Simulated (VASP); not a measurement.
A 79-atom supercell of Al$_{2}$O$_{3}$ (corundum) holds O vacancy in charge state -2. It is relaxed twice, with the total moment held at 0 and at 2 μB. Level of theory: PBE GGA, VASP's PBE PAW potentials (set 64) (plane waves; VASP). Numerical set-up: PREC = Normal, LREAL = Auto, ISYM = 0, NELECT = 380.0, EDIFF = 1E-5, 400 eV cut-off, 1×1×1 Γ-centred mesh, Gaussian smearing of 0.050 eV, potentials Al O.

The cell is charged, with a uniform compensating background. The supercell is sampled at Γ alone, which is coarse: total energies, pressure and levels can be off, energies of defects by several tenths of an eV.

### Question
Which spin state lies lower, and by how much?

### Answer
The state with 0 μB lies lower, by 0.28 eV.

The cell is a supercell with a defect, built from Al2O3 (corundum).
